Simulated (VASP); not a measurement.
Data:

```xyz
2
Lattice="3.8375 0.0000 0.0000 0.0000 3.8375 0.0000 0.0000 0.0000 3.8375" Properties=species:S:1:pos:R:3 pbc="T T T"
Tl    -0.0105     0.0129     0.0005
Cl     1.9292     1.9058     1.9182
```

These are PBE GGA, VASP's PBE PAW potentials (set 64) (plane waves; VASP 6.6.1) values and carry that method's errors. Run with 300 eV cut-off, 7×7×7 Γ-centred mesh, Gaussian smearing of 0.010 eV, potentials Tl_d Cl.

Question: Predict the energy per atom (σ→0).

Answer: 
```yaml
energy per atom (σ→0): -3.004 eV/atom
```

The absolute energy has meaning only against runs of the same code, potentials and settings.

The structure comes from a computed database's TlCl entry; how it stands against other phases isn't given here. The cell was not relaxed at this level, atoms are displaced from their ideal sites.
